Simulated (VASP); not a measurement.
VASP runs on V (bcc) share one base input (PBE GGA, plane waves, VASP's PBE PAW potentials (set 64)) and change the settings named in each case.

### KPOINTS
```
Automatic mesh
0
Gamma
15 15 15
0 0 0
```

INCAR:
```
ALGO = Normal   ! blocked Davidson
NELM = 100   ! most electronic steps
LMAXMIX = 4
ISIF = 2   ! forces and stress, cell fixed
PREC = Accurate
SYSTEM = V
GGA = PE   ! PBE
SIGMA = 0.1
EDIFF = 1E-6   ! SCF stop (eV)
LASPH = .TRUE.   ! aspherical one-centre terms
LREAL = .FALSE.   ! projection in real space or not
LCHARG = .FALSE.
ISMEAR = 1   ! Methfessel-Paxton
LWAVE = .FALSE.
ENCUT = 400
```

POSCAR:
```
V
1
   -1.5524600000     1.5365920000     1.5171490000
    1.5524600000    -1.5365920000     1.5171490000
    1.5524600000     1.5365920000    -1.5171490000
V
1
Direct
  0.0000000000   0.0000000000   0.0000000000
```

POTCAR, in this order: V_sv (PBE.64 set). Program: vasp_std.

```json
[
 {"change": "base run", "E(σ→0) (eV/atom)": "-8.9531", "pressure (GPa)": "-12.99", "−TS (eV)": "0.0006"},
 {"change": "AGGAC = 0.0, GGA = BO, LUSE_VDW = .TRUE., PARAM1 = 0.1833333333, PARAM2 = 0.22", "E(σ→0) (eV/atom)": "-5.7060", "pressure (GPa)": "…", "−TS (eV)": "0.0009"},
 {"change": "IVDW = 12", "E(σ→0) (eV/atom)": "-9.5829", "pressure (GPa)": "-20.28", "−TS (eV)": "0.0006"},
 {"change": "GGA = RP", "E(σ→0) (eV/atom)": "-8.4884", "pressure (GPa)": "-9.21", "−TS (eV)": "0.0005"},
 {"change": "GGA = 91", "E(σ→0) (eV/atom)": "-8.9181", "pressure (GPa)": "-13.26", "−TS (eV)": "0.0008"},
 {"change": "GGA removed, LMIXTAU = .TRUE., METAGGA = R2SCAN", "E(σ→0) (eV/atom)": "-14.0812", "pressure (GPa)": "-15.01", "−TS (eV)": "-0.0002"},
 {"change": "IVDW = 11", "E(σ→0) (eV/atom)": "-9.4240", "pressure (GPa)": "-19.68", "−TS (eV)": "0.0006"}
]
```

Problem. What pressure belongs in the gap?

Solution. 
- AGGAC = 0.0, GGA = BO, LUSE_VDW = .TRUE., PARAM1 = 0.1833333333, PARAM2 = 0.22, pressure (GPa): -14.96

Energies of different potentials or functionals have different zeros.

Left out are runs that ran out of time, are held back, or changed the cell or the kind of run, fixed moments of cells without a moment, rows past the twelfth, gaps on odd meshes, pressures of charged cells and columns that move by less than the noise.

The compound is V in the bcc structure. The cell was not relaxed at this level, it is distorted from the ideal structure. The run is not spin-polarised, so no magnetic state was tried.
